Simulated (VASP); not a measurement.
OSZICAR of a VASP run on CdI₂ (space group P-3m1):

### OSZICAR
```
       N       E                     dE             d eps       ncg     rms          rms(c)
DAV:   1     0.421013507991E+03    0.42101E+03   -0.25204E+04   644   0.932E+02
DAV:   2     0.126318611552E+02   -0.40838E+03   -0.39716E+03   790   0.251E+02
DAV:   3    -0.143943048823E+02   -0.27026E+02   -0.26880E+02   724   0.659E+01
DAV:   4    -0.149867976011E+02   -0.59249E+00   -0.59207E+00   780   0.961E+00
DAV:   5    -0.149944057065E+02   -0.76081E-02   -0.76076E-02   738   0.125E+00    0.123E+01
DAV:   6    -0.140815047471E+02    0.91290E+00   -0.18186E+00   686   0.895E+00    0.103E+01
DAV:   7    -0.140764058565E+02    0.50989E-02   -0.15929E+00   698   0.528E+00    0.137E+00
DAV:   8    -0.140089100592E+02    0.67496E-01   -0.33571E-01   680   0.372E+00    0.166E+00
DAV:   9    -0.140092140554E+02   -0.30400E-03   -0.20868E-02   736   0.602E-01    0.878E-01
DAV:  10    -0.140088905082E+02    0.32355E-03   -0.30353E-03   734   0.238E-01    0.252E-01
DAV:  11    -0.140087474181E+02    0.14309E-03   -0.50189E-04   744   0.128E-01    0.116E-01
DAV:  12    -0.140087830225E+02   -0.35604E-04   -0.16604E-04   760   0.576E-02    0.218E-02
DAV:  13    -0.140087918982E+02   -0.88757E-05   -0.86959E-06   456   0.161E-02
   1 F= -.14008792E+02 E0= -.14008792E+02  d E =-.149415E-31
```

Q: Which electronic solver shows in the log?

A: It is blocked Davidson (ALGO = Normal, or the opening steps of other solvers). The INCAR had ALGO = Normal.

Q: Can the final energy be trusted as converged?

A: The calculation finished and met its thresholds. It stopped with EDIFF = 1E-05, NELM = 100 (revPBE GGA, plane waves, VASP's PBE PAW potentials (set 64)).

The structure comes from a computed database's CdI2 entry; how it stands against other phases isn't given here. The cell was not relaxed at this level. The run is one of a series of settings (EDIFF = 1E-05 against the base run), some of them coarse on purpose.
